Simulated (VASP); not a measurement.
Output of a VASP run:

OUTCAR:
```
 ion  position               nearest neighbor table
   1  0.000  0.000  0.000-   2 2.64   3 2.64   3 2.64   2 2.64   2 2.64   3 2.64
   2  0.667  0.333  0.764-   1 2.64   1 2.64   1 2.64
   3  0.333  0.667  0.236-   1 2.64   1 2.64   1 2.64
  LATTYP: Found a hexagonal cell.
 ALAT       =     3.6392809788
 C/A-ratio  =     1.8618283530
 Subroutine PRICEL returns:
 Original cell was already a primitive cell.
 Subroutine GETGRP returns: Found 12 space group operations
The static configuration has the point symmetry D_3d.
The dynamic configuration has the point symmetry D_3d.
 Subroutine INISYM returns: Found 12 space group operations
 Subroutine IBZKPT returns following result:
 Found     35 irreducible k-points:

 Following reciprocal coordinates:
            Coordinates               Weight
  0.000000  0.000000  0.000000      1.000000
  0.125000  0.000000  0.000000      6.000000
  0.250000  0.000000  0.000000      6.000000
  0.375000  0.000000  0.000000      6.000000
  0.500000  0.000000  0.000000      3.000000
  0.125000  0.125000  0.000000      6.000000
  0.250000  0.125000  0.000000     12.000000
  0.375000  0.125000  0.000000     12.000000
  0.250000  0.250000  0.000000      6.000000
  0.375000  0.250000  0.000000      6.000000
  0.000000  0.000000  0.250000      2.000000
  0.125000  0.000000  0.250000      6.000000
  0.000000  0.125000  0.250000      6.000000
  0.250000  0.000000  0.250000      6.000000
  0.000000  0.250000  0.250000      6.000000
  0.375000  0.000000  0.250000      6.000000
  0.000000  0.375000  0.250000      6.000000
  0.500000  0.000000  0.250000      6.000000
  0.125000  0.125000  0.250000     12.000000
  0.250000  0.125000  0.250000     12.000000
 -0.125000  0.375000  0.250000     12.000000
  0.375000  0.125000  0.250000     12.000000
 -0.125000  0.500000  0.250000     12.000000
  0.250000  0.250000  0.250000     12.000000
  0.375000  0.250000  0.250000     12.000000
  0.000000  0.000000  0.500000      1.000000
  0.125000  0.000000  0.500000      6.000000
  0.250000  0.000000  0.500000      6.000000
  0.375000  0.000000  0.500000      6.000000
  0.500000  0.000000  0.500000      3.000000
  0.125000  0.125000  0.500000      6.000000
  0.250000  0.125000  0.500000     12.000000
  0.375000  0.125000  0.500000     12.000000
  0.250000  0.250000  0.500000      6.000000
  0.375000  0.250000  0.500000      6.000000
   k-points           NKPTS =     35   k-points in BZ     NKDIM =     35   number of bands    NBANDS=     12
   number of dos      NEDOS =    301   number of ions     NIONS =      3
   total plane-waves  NPLWV =  11664
   dimension x,y,z NGX =    18 NGY =   18 NGZ =   36
   dimension x,y,z NGXF=    36 NGYF=   36 NGZF=   72
   ions per type =               1   2
   PREC   = normal    normal or accurate (medium, high low for compatibility)
   ISTART =      0    job   : 0-new  1-cont  2-samecut
   ICHARG =      2    charge: 1-file 2-atom 10-const
   ISPIN  =      1    spin polarized calculation?
   LNONCOLLINEAR =      F non collinear calculations
   LSORBIT =      F    spin-orbit coupling
   INIWAV =      1    electr: 0-lowe 1-rand  2-diag
   ENCUT  =  400.0 eV  29.40 Ry    5.42 a.u.   5.93  5.93 11.05*2*pi/ulx,y,z
   NELM   =    100;   NELMIN=  4; NELMDL= -5     # of ELM steps
   EDIFF  = 0.1E-04   stopping-criterion for ELM
   LREAL  =      F    real-space projection
   NLSPLINE    = F    spline interpolate recip. space projectors
   LMAXMIX     =    6 max onsite mixed and CHGCAR
   VOSKOWN=      0    Vosko Wilk Nusair interpolation
   EDIFFG = -.3E-01   stopping-criterion for IOM
   NSW    =     20    number of steps for IOM
   NBLOCK =      1;   KBLOCK =     20    inner block; outer block
   IBRION =      2    ionic relax: 0-MD 1-quasi-New 2-CG
   NFREE  =      1    steps in history (QN), initial steepest desc. (CG)
   ISIF   =      2    stress and relaxation
   ISYM   =      2    0-nonsym 1-usesym 2-fastsym
...
```

File OSZICAR:
```
...
DAV:   4    -0.247745400968E+02   -0.97931E-01   -0.97584E-01  1128   0.743E+00
DAV:   5    -0.247776747084E+02   -0.31346E-02   -0.31334E-02  1144   0.123E+00    0.129E+01
RMM:   6    -0.227710590093E+02    0.20066E+01   -0.44437E+00   840   0.101E+01    0.751E+00
RMM:   7    -0.227325233147E+02    0.38536E-01   -0.24761E+00   870   0.748E+00    0.342E+00
RMM:   8    -0.226920166507E+02    0.40507E-01   -0.37723E-01   867   0.357E+00    0.150E+00
RMM:   9    -0.226857294239E+02    0.62872E-02   -0.14762E-01   870   0.219E+00    0.694E-01
RMM:  10    -0.226826948176E+02    0.30346E-02   -0.20019E-02   875   0.927E-01    0.301E-01
RMM:  11    -0.226823336075E+02    0.36121E-03   -0.65583E-03   845   0.503E-01    0.994E-02
RMM:  12    -0.226823011990E+02    0.32408E-04   -0.13681E-03   903   0.242E-01    0.919E-02
RMM:  13    -0.226823325723E+02   -0.31373E-04   -0.35866E-04   912   0.113E-01    0.200E-02
RMM:  14    -0.226823367718E+02   -0.41994E-05   -0.84113E-05   822   0.548E-02
   1 F= -.22682337E+02 E0= -.22682337E+02  d E =-.226823E+02
       N       E                     dE             d eps       ncg     rms          rms(c)
DAV:   1    -0.228403858549E+02   -0.15805E+00   -0.15081E+01   944   0.236E+01    0.350E+00
RMM:   2    -0.228875808318E+02   -0.47195E-01   -0.65304E-01   841   0.637E+00    0.696E-01
RMM:   3    -0.228989760560E+02   -0.11395E-01   -0.12122E-01   864   0.282E+00    0.811E-01
RMM:   4    -0.229008845137E+02   -0.19085E-02   -0.23699E-02   892   0.120E+00    0.945E-01
RMM:   5    -0.229062248895E+02   -0.53404E-02   -0.15401E-02   850   0.778E-01    0.166E+00
RMM:   6    -0.229108852769E+02   -0.46604E-02   -0.12629E-01  1128   0.176E+00    0.182E+00
RMM:   7    -0.228998540781E+02    0.11031E-01   -0.20170E-02   852   0.789E-01    0.597E-01
RMM:   8    -0.228994153034E+02    0.43877E-03   -0.11186E-02   849   0.630E-01    0.362E-02
RMM:   9    -0.228995733819E+02   -0.15808E-03   -0.96702E-04   840   0.261E-01    0.252E-01
RMM:  10    -0.228995685402E+02    0.48417E-05   -0.11000E-04   815   0.968E-02    0.181E-01
RMM:  11    -0.228994867698E+02    0.81770E-04   -0.32679E-04   840   0.104E-01    0.699E-03
RMM:  12    -0.228994979688E+02   -0.11199E-04   -0.11151E-04   865   0.708E-02    0.293E-02
RMM:  13    -0.228994935953E+02    0.43735E-05   -0.94258E-06   552   0.251E-02
   2 F= -.22899494E+02 E0= -.22899494E+02  d E =-.217157E+00
       N       E                     dE             d eps       ncg     rms          rms(c)
DAV:   1    -0.229218506772E+02   -0.22353E-01   -0.10691E+01   844   0.198E+01    0.289E+00
RMM:   2    -0.229537991380E+02   -0.31948E-01   -0.44867E-01   840   0.531E+00    0.666E-01
RMM:   3    -0.229616163186E+02   -0.78172E-02   -0.85053E-02   863   0.234E+00    0.668E-01
RMM:   4    -0.229626818487E+02   -0.10655E-02   -0.14387E-02   865   0.989E-01    0.740E-01
RMM:   5    -0.229668315931E+02   -0.41497E-02   -0.12660E-02   852   0.716E-01    0.146E+00
RMM:   6    -0.229628646821E+02    0.39669E-02   -0.33823E-02  1010   0.950E-01    0.483E-01
RMM:   7    -0.229625589245E+02    0.30576E-03   -0.11003E-03   840   0.297E-01    0.450E-01
RMM:   8    -0.229619307250E+02    0.62820E-03   -0.11373E-03   840   0.196E-01    0.145E-01
RMM:   9    -0.229619151136E+02    0.15611E-04   -0.58936E-04   840   0.147E-01    0.272E-02
RMM:  10    -0.229619289117E+02   -0.13798E-04   -0.45026E-05   752   0.602E-02    0.662E-02
RMM:  11    -0.229619287864E+02    0.12532E-06   -0.87676E-06   567   0.258E-02
   3 F= -.22961929E+02 E0= -.22961929E+02  d E =-.279592E+00
```

OUTCAR:
```
------------------------ aborting loop because EDIFF is reached ----------------------------------------
  FORCE on cell =-STRESS in cart. coord.  units (eV):
  Direction    XX          YY          ZZ          XY          YZ          ZX
  --------------------------------------------------------------------------------------
  Total       -0.1081630     -0.1081630     -0.1070323      0.0000000      0.0000000      0.0000000
  in kB       -2.2298331     -2.2298331     -2.2065228      0.0000000      0.0000000      0.0000000
  external PRESSURE =      -2.2220630 kB  Pullay stress =       0.0000000 kB
  volume of cell :       77.72
      direct lattice vectors                 reciprocal lattice vectors
     3.639280979  0.000000000  0.000000000     0.274779553  0.158644050  0.000000000
    -1.819640490  3.151709758  0.000000000     0.000000000  0.317288100  0.000000000
     0.000000000  0.000000000  6.775716511     0.000000000  0.000000000  0.147585868
  FREE ENERGIE OF THE ION-ELECTRON SYSTEM (eV)
  ---------------------------------------------------
  free  energy   TOTEN  =       -22.9619287864 eV

  energy  without entropy=      -22.9619287864  energy(sigma->0) =      -22.96192879

 reached required accuracy - stopping structural energy minimisation
```
(Selected blocks of OUTCAR.)

POSCAR:
```
HfS2
1
    3.6392809788     0.0000000000     0.0000000000
   -1.8196404895     3.1517097580     0.0000000000
    0.0000000000     0.0000000000     6.7757165110
Hf S
1 2
Direct
  0.0000000000   0.0000000000   0.0000000000
  0.6666670000   0.3333330000   0.7639500000
  0.3333330000   0.6666670000   0.2360500000
```

Q: Reconstruct the remaining input files.

A: This is not unique; one that fits is the input of the run itself, PBE GGA, plane waves, VASP's PBE PAW potentials (set 64).

**KPOINTS**
```
Automatic mesh
0
Gamma
8 8 4
0 0 0
```

### INCAR
```
SYSTEM = HfS2
PREC = Normal
ENCUT = 400
EDIFF = 1E-5
NELM = 100
ALGO = Fast
LREAL = .FALSE.
LASPH = .TRUE.
ISMEAR = 0
SIGMA = 0.05
GGA = PE
LMAXMIX = 6
LWAVE = .FALSE.
LCHARG = .FALSE.
NELMIN = 4
IBRION = 2
ISIF = 2
NSW = 20
EDIFFG = -0.03
```

POTCAR, in this order: Hf S (PBE.64 set). Program: vasp_std.

Without a dispersion term in the relaxation, distances and binding between the weakly bound layers, chains or molecules are unreliable, and so is what depends on them.

The structure comes from a computed database's HfS2 entry (P-3m1); how it stands against other phases isn't given here. This run relaxes the ions in a fixed cell. Symmetry was kept, so distortions that lower it aren't found.
